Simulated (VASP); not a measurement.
# Na$_{3}$Sb in VASP 6.6.1, single-point calculation

INCAR

```
ENCUT = 450
LCHARG = .FALSE.
NBANDS = 21
NELM = 55
EDIFF = 1E-7
PREC = Accurate
NSW = 0
LWAVE = .FALSE.
ISMEAR = 0
LASPH = .TRUE.
ISIF = 2
IBRION = -1
GGA = CA
LREAL = .FALSE.
SIGMA = 0.01
```

KPOINTS

```
KPOINTS created by Atomic Simulation Environment
0
Monkhorst-Pack
6 6 6
0 0 0
```

POSCAR

```
Na Sb
 1.0000000000000000
     0.0000000000000000    3.7308466765345996    3.7308466765345996
     3.7308466765345996   -0.0000000000000000    3.7308466765345996
     3.7308466765345996    3.7308466765345996   -0.0000000000000000
 Na  Sb
   3   1
Cartesian
  1.8654233382673002  1.8654233382673002  1.8654233382673002
  5.5962700148018998  5.5962700148018989  5.5962700148018989
  3.7308466765346004  3.7308466765346004  3.7308466765346004
 -0.0000000000000000  0.0000000000000000 -0.0000000000000000
```

The recommended LDA PAW datasets give the neutral cell 26 valence electrons.

Command

```
mpirun -np 1 vasp_std
```

OSZICAR

```
N       E                     dE             d eps       ncg     rms          rms(c)
DAV:   1     0.196254365616E+03    0.19625E+03   -0.12300E+04  1184   0.111E+03
DAV:   2     0.212444695974E+00   -0.19604E+03   -0.19200E+03  1226   0.322E+02
DAV:   3    -0.111893217256E+02   -0.11402E+02   -0.11335E+02  1397   0.913E+01
DAV:   4    -0.114192960469E+02   -0.22997E+00   -0.22987E+00  1316   0.128E+01
DAV:   5    -0.114260943975E+02   -0.67984E-02   -0.67982E-02  1546   0.226E+00    0.284E+00
DAV:   6    -0.110297737712E+02    0.39632E+00   -0.65144E-01  1291   0.555E+00    0.140E+00
DAV:   7    -0.109581481828E+02    0.71626E-01   -0.27041E-01  1384   0.207E+00    0.656E-01
DAV:   8    -0.109517725494E+02    0.63756E-02   -0.24697E-02  1241   0.127E+00    0.114E-01
DAV:   9    -0.109510974184E+02    0.67513E-03   -0.32532E-03  1301   0.456E-01    0.401E-02
DAV:  10    -0.109511125638E+02   -0.15145E-04   -0.20343E-04  1384   0.966E-02    0.462E-02
DAV:  11    -0.109511102020E+02    0.23618E-05   -0.81755E-06  1363   0.201E-02    0.993E-03
DAV:  12    -0.109511063377E+02    0.38642E-05   -0.15896E-05  1463   0.376E-02    0.175E-03
DAV:  13    -0.109511063817E+02   -0.43979E-07   -0.54707E-07  1102   0.394E-03
   1 F= -.10951106E+02 E0= -.10951106E+02  d E =-.412127E-79
```

Standard output (part)

```
POSCAR found type information on POSCAR NaSb
 POSCAR found :  2 types and       4 ions
 LDA part: xc-table for (Slater(with rela. corr.)+CA(PZ))
 , standard interpolation
 POSCAR, INCAR and KPOINTS ok, starting setup
 WAVECAR not read
 entering main loop
```

From OUTCAR

```
k-points           NKPTS =     28   k-points in BZ     NKDIM =     28   number of bands    NBANDS=     21

   NELECT =      26.0000    total number of electrons

   dimension x,y,z NGX =    40 NGY =   40 NGZ =   40
   dimension x,y,z NGXF=    80 NGYF=   80 NGZF=   80

  energy-cutoff  :      450.00
  volume of cell :      103.86
      direct lattice vectors                 reciprocal lattice vectors
     0.000000000  3.730846677  3.730846677    -0.134017837  0.134017837  0.134017837
     3.730846677  0.000000000  3.730846677     0.134017837 -0.134017837  0.134017837
     3.730846677  3.730846677  0.000000000     0.134017837  0.134017837 -0.134017837

 k-points in reciprocal lattice and weights: KPOINTS created by Atomic Simulation Env
   0.08333333  0.08333333  0.08333333       0.009
   0.25000000  0.08333333  0.08333333       0.028
   0.41666667  0.08333333  0.08333333       0.028
  -0.41666667  0.08333333  0.08333333       0.028
  -0.25000000  0.08333333  0.08333333       0.028
  -0.08333333  0.08333333  0.08333333       0.028
   0.25000000  0.25000000  0.08333333       0.028
   0.41666667  0.25000000  0.08333333       0.056
   ...

 E-fermi :   2.3089

 k-point     1 :       0.0833    0.0833    0.0833
  band No.  band energies     occupation
      1     -22.4892      2.00000
      2     -22.4892      2.00000
      3     -22.4891      2.00000
      4     -21.6475      2.00000
      5     -21.6475      2.00000
      6     -21.6475      2.00000
      7     -21.6307      2.00000
      8     -21.6305      2.00000
      9     -21.6305      2.00000
     10      -6.0153      2.00000
     11       1.6461      2.00000
     12       2.1771      2.00000
     13       2.1771      2.00000
     14       3.0969      0.00000
     15       6.0657      0.00000
     16       6.1661      0.00000
     17       6.1661      0.00000
     18       7.3169      0.00000
     19       7.3169      0.00000
     20       8.0249      0.00000
     21       8.7568      0.00000

 k-point     2 :       0.2500    0.0833    0.0833
  band No.  band energies     occupation
      1     -22.4895      2.00000
      2     -22.4893      2.00000
      3     -22.4893      2.00000
      4     -21.6479      2.00000
      5     -21.6451      2.00000
      6     -21.6451      2.00000
      7     -21.6340      2.00000
      8     -21.6329      2.00000
      9     -21.6302      2.00000
     10      -5.8971      2.00000
     11       0.7227      2.00000
     12       1.8598      2.00000
     13       2.1540      2.00000
     14       3.9554      0.00000
     15       6.0234      0.00000
     16       6.1038      0.00000
     17       6.1872      0.00000
     18       6.6177      0.00000
     19       7.5585      0.00000
     20       8.1455      0.00000
     21       9.4254      0.00000

 ...

  Total       -0.9779947     -0.9779947     -0.9779947      0.0000000      0.0000000     -0.0000000
  in kB      -15.0867217    -15.0867217    -15.0867217      0.0000000      0.0000000     -0.0000000
  external PRESSURE =     -15.0867217 kB  Pullay stress =       0.0000000 kB

 POSITION                                       TOTAL-FORCE (eV/Angst)
 -----------------------------------------------------------------------------------
      1.86542      1.86542      1.86542         0.000000      0.000000      0.000000
      5.59627      5.59627      5.59627        -0.000000     -0.000000     -0.000000
      3.73085      3.73085      3.73085         0.000000     -0.000000      0.000000
      0.00000      0.00000      0.00000         0.000000     -0.000000      0.000000
 -----------------------------------------------------------------------------------
    total drift:                               -0.000000     -0.000000      0.000000

  FREE ENERGIE OF THE ION-ELECTRON SYSTEM (eV)
  ---------------------------------------------------
  free  energy   TOTEN  =       -10.9511063817 eV

  energy  without entropy=      -10.9511063817  energy(sigma->0) =      -10.95110638
```

It converged. Results: gap between bands v and c on the k mesh 0.91 eV; least direct gap on the k mesh 0.92 eV; pressure -1.5 GPa. Band v is the last that the valence electrons fill when counted band by band, and c is the next.

The shifted mesh misses Γ, so a band edge there is missed.

On sound settings LDA gives a gap of 0.37 eV on its mesh and a pressure of -1.4 GPa for the intended cell.

The run took about 61 s on one core of a shared host (Intel Xeon Platinum 8488C) and held 0.21 GiB at most.
